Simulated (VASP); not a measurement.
# V20Se (Se/V(100)) in VASP: single point with RPBE

Aim: the single point of V20Se (Se/V(100)) with RPBE.

All numbers are computed with VASP 6.6.1; they aren't measurements. Logs are shortened: lines on timing, memory, paths and dates and some standing lists are left out, and cuts for length are marked.

### Step 1. The cell of the first run

The cell holds a slab with vacuum, 21 atoms: a = 6.040 Å, b = 6.040 Å, c = 26.212 Å, α = 90.00°, β = 90.00°, γ = 90.00°.

### Step 2. Single point, RPBE

INCAR

```
PREC = Accurate ; ENCUT = 520
EDIFF = 1E-6 ; ISMEAR = -1
SIGMA = 0.1 ; LREAL = Auto
LASPH = T ; NELM = 80
ALGO = Normal ; ISIF = 2
LWAVE = F ; LCHARG = F
LDIPOL = T ; IDIPOL = 3
DIPOL = 0.5 0.5 0.465 ; GGA = RP
NBANDS = 149 ; KPAR = 4
```

KPOINTS

```
regular mesh
0
Gamma
  5 5 1
```

POSCAR

```
V20Se
1.0
    6.0400000000      0.0000000000      0.0000000000
    0.0000000000      6.0400000000      0.0000000000
    0.0000000000      0.0000000000     26.2121614649
V Se
20 1
Direct
    0.0000000000      0.0000000000      0.3433520739
    0.2500000000      0.2500000000      0.4009589219
   -0.0011625620      0.0000000000      0.4570784571
    0.2500000000      0.2478169572      0.5140908462
    0.0103377220      0.0000000000      0.5704947364
    0.0000000000      0.5000000000      0.3433520739
    0.2500000000      0.7500000000      0.4009589219
   -0.0008888442      0.5000000000      0.4567641160
    0.2500000000      0.7521830428      0.5140908462
    0.0027513564      0.5000000000      0.5621625721
    0.5000000000      0.0000000000      0.3433520739
    0.7500000000      0.2500000000      0.4009589219
    0.5011625620      0.0000000000      0.4570784571
    0.7500000000      0.2525542880      0.5155142929
    0.4896622780      0.0000000000      0.5704947364
    0.5000000000      0.5000000000      0.3433520739
    0.7500000000      0.7500000000      0.4009589219
    0.5008888442      0.5000000000      0.4567641160
    0.7500000000      0.7474457120      0.5155142929
    0.4972486436      0.5000000000      0.5621625721
    0.2500000000      0.0000000000      0.6438086773
```

Potentials or basis: VASP PAW PBE potentials, release 64 (V_sv, Se).

Run with:

```bash
$ cat potpaw_PBE.64/V_sv/POTCAR potpaw_PBE.64/Se/POTCAR > POTCAR
$ mpirun -np 4 vasp_std > vasp.out
```

OUTCAR:

```text
PREC = Accurate
   ENCUT = 520
   EDIFF = 1E-6
   ISMEAR = -1
   LREAL = Auto
   LASPH = T
   NELM = 80
   ISIF = 2
   GGA = RP

 ion  position               nearest neighbor table
   1  0.000  0.000  0.343-   2 2.62   7 2.62  12 2.62  17 2.62
   2  0.250  0.250  0.401-   8 2.59  18 2.59  13 2.60   3 2.60  11 2.62   6 2.62  16 2.62   1 2.62

   3  0.999  0.000  0.457-  12 2.59  17 2.59   2 2.60   7 2.60   4 2.60   9 2.60  14 2.63  19 2.63

   4  0.250  0.248  0.514-  10 2.48  20 2.48  15 2.55   5 2.55   3 2.60  13 2.60  18 2.62   8 2.62

   5  0.010  0.000  0.570-  21 2.41   9 2.55   4 2.55  19 2.62  14 2.62  15 2.90
   6  0.000  0.500  0.343-   2 2.62   7 2.62  12 2.62  17 2.62
   7  0.250  0.750  0.401-   8 2.59  18 2.59  13 2.60   3 2.60  11 2.62   6 2.62  16 2.62   1 2.62

   8  0.999  0.500  0.457-  12 2.59  17 2.59   2 2.59   7 2.59  14 2.62  19 2.62   4 2.62   9 2.62
                            10 2.76
   9  0.250  0.752  0.514-  10 2.48  20 2.48  15 2.55   5 2.55   3 2.60  13 2.60  18 2.62   8 2.62

  10  0.003  0.500  0.562-  14 2.46  19 2.46   4 2.48   9 2.48   8 2.76
  11  0.500  0.000  0.343-   2 2.62   7 2.62  12 2.62  17 2.62
  12  0.750  0.250  0.401-   8 2.59  18 2.59  13 2.59   3 2.59  11 2.62   6 2.62  16 2.62   1 2.62

  13  0.501  0.000  0.457-  12 2.59  17 2.59   2 2.60   7 2.60   4 2.60   9 2.60  14 2.63  19 2.63

  14  0.750  0.253  0.516-  10 2.46  20 2.46  18 2.62   8 2.62   5 2.62  15 2.62  13 2.63   3 2.63

  15  0.490  0.000  0.570-  21 2.41   9 2.55   4 2.55  19 2.62  14 2.62   5 2.90
  16  0.500  0.500  0.343-   2 2.62   7 2.62  12 2.62  17 2.62
  17  0.750  0.750  0.401-   8 2.59  18 2.59  13 2.59   3 2.59  11 2.62   6 2.62  16 2.62   1 2.62

  18  0.501  0.500  0.457-  12 2.59  17 2.59   2 2.59   7 2.59  14 2.62  19 2.62   4 2.62   9 2.62
                            20 2.76
  19  0.750  0.747  0.516-  10 2.46  20 2.46  18 2.62   8 2.62   5 2.62  15 2.62  13 2.63   3 2.63

  20  0.497  0.500  0.562-  14 2.46  19 2.46   4 2.48   9 2.48  18 2.76
  21  0.250  0.000  0.644-   5 2.41  15 2.41

  LATTYP: Found a simple tetragonal cell.
 ALAT       =     6.0400000000
 C/A-ratio  =     4.3397618319

  Lattice vectors:

 A1 = (   6.0400000000,   0.0000000000,   0.0000000000)
 A2 = (   0.0000000000,   6.0400000000,   0.0000000000)
 A3 = (   0.0000000000,   0.0000000000,  26.2121614649)

Analysis of symmetry for initial positions (statically):
=====================================================================
 Subroutine PRICEL returns:
 Original cell was already a primitive cell.

 Routine SETGRP: Setting up the symmetry group for a
 simple tetragonal supercell.

 Subroutine GETGRP returns: Found  4 space group operations
 (whereof  2 operations were pure point group operations)
 out of a pool of 16 trial point group operations.

The static configuration has the point symmetry C_1h.
 The point group associated with its full space group is C_2v.

Analysis of symmetry for dynamics (positions and initial velocities):
[... 154 lines left out ...]
     AMIX_MAG =   1.60;   BMIX_MAG =  1.00
  volume/ion in A,a.u.               =      45.54       307.29
  Fermi-wavevector in a.u.,A,eV,Ry     =   1.068669  2.019491 15.538575  1.142053
  Thomas-Fermi vector in A             =   2.204324
   LORBIT       =      0    0 simple, 1 ext, 2 COOP (PROOUT), +10 PAW based schemes
   GGA     = RP    functional components
   LHFCALC =     F    Hartree Fock is set to
   AEXX    =    0.0000 exact exchange contribution
   IVDW    =     0    specifies the selected vdW correction
   LEPSILON=     F    determine dielectric tensor
   LRPA    =     F    only Hartree local field effects (RPA)
 non-spin polarized calculation
  energy-cutoff  :      520.00
  volume of cell :      956.26
 maximum number of plane-waves:     25814
 NGX is ok and might be reduce to    48
   NGX = 23   NGY = 23   NGZ = 97

 dipolmoment           0.000000      0.000000     -0.067716 electrons x Angstroem

 number of electron     265.9999925 magnetization

 dipolmoment           0.000000      0.000000      0.197193 electrons x Angstroem

 Free energy of the ion-electron system (eV)
  ---------------------------------------------------
  ext. energy  EPLUGINS =         0.00000000
  ---------------------------------------------------
  free energy    TOTEN  =      -165.71475061 eV

  energy without entropy =     -164.75326950  energy(sigma->0) =     -165.23401005

 E-fermi :   0.1791     XC(G=0):  -4.7409

 val. band max:        0.1736145791   @ k =   0.2000   0.2000   0.0000
 cond. band min:       0.1808916094   @ k =   0.2000   0.0000   0.0000
 fundamental gap:      0.0072770304
 Fermi energy:         0.1790756195

 k-point     1 :       0.0000    0.0000    0.0000
  band No.  band energies     occupation
      1     -64.1950      2.00000
      2     -64.1702      2.00000
      3     -64.1702      2.00000
      4     -64.1568      2.00000
      5     -64.1149      2.00000
      6     -64.0907      2.00000
[... 1321 lines left out ...]
    144       0.6823      0.01297
    145       0.6886      0.01217
 [bands above 145 left out]

------------------------ aborting loop because EDIFF is reached ----------------------------------------

 vacuum level on the upper side and lower side of the slab       (xc-potential included)         0.380        -0.632

  FORCE on cell =-STRESS in cart. coord.  units (eV):
  Direction    XX          YY          ZZ          XY          YZ          ZX
  --------------------------------------------------------------------------------------
  -------------------------------------------------------------------------------------
  Total       -9.3622362     -9.9261838     -0.5715370      0.0000000      0.0000000      0.0000000
  in kB      -15.6860452    -16.6309166     -0.9575869      0.0000000      0.0000000      0.0000000
  external PRESSURE =     -11.0915162 kB  Pullay stress =       0.0000000 kB

 VOLUME and BASIS-vectors are now :
 -----------------------------------------------------------------------------
  energy-cutoff  :      520.00
  volume of cell :      956.26
      direct lattice vectors                 reciprocal lattice vectors
     6.040000000  0.000000000  0.000000000     0.165562914  0.000000000  0.000000000
     0.000000000  6.040000000  0.000000000     0.000000000  0.165562914  0.000000000
     0.000000000  0.000000000 26.212161465     0.000000000  0.000000000  0.038150230

 POSITION                                       TOTAL-FORCE (eV/Angst)
 -----------------------------------------------------------------------------------
      0.00000      0.00000      9.00000         0.003183      0.000000      0.925356
      1.51000      1.51000     10.51000        -0.000000     -0.066434     -1.183851
      6.03298      0.00000     11.98101        -0.010877      0.000000      0.010224
      1.51000      1.49681     13.47543        -0.000000     -0.007109     -0.022109
      0.06244      0.00000     14.95390        -0.082536      0.000000      0.115404
      0.00000      3.02000      9.00000         0.014159      0.000000      0.917817
[... 13 lines left out ...]
      3.00338      3.02000     14.73550         0.001104      0.000000      0.266452
      1.51000      0.00000     16.87562        -0.000000      0.000000      0.309273
 -----------------------------------------------------------------------------------
    total drift:                                0.000000      0.000000      0.020339

  FREE ENERGIE OF THE ION-ELECTRON SYSTEM (eV)
  ---------------------------------------------------
  free  energy   TOTEN  =      -165.7147506057 eV

  energy  without entropy=     -164.7532694963  energy(sigma->0) =     -165.23401005

 vacuum level on the upper side and lower side of the slab         4.736         3.729
```

OSZICAR:

```text
N       E                     dE             d eps       ncg     rms          rms(c)
DAV:   1     0.373318436238E+04    0.37332E+04   -0.16712E+05  3450   0.165E+03
DAV:   2     0.461679438949E+02   -0.36870E+04   -0.36435E+04  2727   0.569E+02
DAV:   3    -0.192357067260E+03   -0.23853E+03   -0.23086E+03  3708   0.144E+02
[... 30 lines left out ...]
DAV:  34    -0.165714735228E+03   -0.26016E-04   -0.92745E-06  2596   0.801E-03    0.263E-03
DAV:  35    -0.165714743852E+03   -0.86246E-05   -0.21204E-06  1844   0.386E-03    0.337E-03
DAV:  36    -0.165714747182E+03   -0.33293E-05   -0.96404E-07  1604   0.199E-03    0.144E-03
DAV:  37    -0.165714749890E+03   -0.27085E-05   -0.69753E-07  1580   0.143E-03    0.213E-03
DAV:  38    -0.165714750606E+03   -0.71555E-06   -0.56466E-07  1492   0.124E-03
   1 F= -.16571475E+03 E0= -.16523401E+03  d E =-.961481E+00
```

stdout:

```text
POSCAR found type information on POSCAR V Se
 POSCAR found :  2 types and      21 ions
 scaLAPACK will be used
 -----------------------------------------------------------------------------
|                                                                             |
|                                                                             |
|     You enforced a specific xc type in the INCAR file but a different       |
|     I HOPE YOU KNOW WHAT YOU ARE DOING!                                     |
|                                                                             |
 -----------------------------------------------------------------------------

 LDA part: xc-table for (Slater+PW92), standard interpolation
 POSCAR, INCAR and KPOINTS ok, starting setup
 FFT: planning ... GRIDC
 FFT: planning ... GRID_SOFT
 FFT: planning ... GRID
 WAVECAR not read
 entering main loop
```

Wall time 28 min (4 MPI ranks of AMD EPYC 7R13 (Zen 3), shared host); peak memory 1.4 GiB.

Results:

```
Free energy            : -165.7148 eV
Largest force          : 1.186 eV/Å
Band gap on the k mesh : zero (band 133 reaches 0.44 eV, above the bottom of band 134 at -0.24 eV)
```

Forces in eV/Å, atoms in the order of the input:
```
V    0.003  0.000  0.925
V    0.000 -0.066 -1.184
V   -0.011  0.000  0.010
V    0.000 -0.007 -0.022
V   -0.083  0.000  0.115
V    0.014  0.000  0.918
V    0.000  0.066 -1.184
V   -0.004  0.000 -0.005
V    0.000  0.007 -0.022
V   -0.001  0.000  0.266
V   -0.003  0.000  0.925
V    0.000 -0.060 -1.174
V    0.011  0.000  0.010
V    0.000 -0.032 -0.005
V    0.083  0.000  0.115
V   -0.014  0.000  0.918
V    0.000  0.060 -1.174
V    0.004  0.000 -0.005
V    0.000  0.032 -0.005
V    0.001  0.000  0.266
Se   0.000  0.000  0.309
```

Caveat: the PAW data sets were made with another functional, which shifts forces and pressure a little; the run has no spin polarisation.
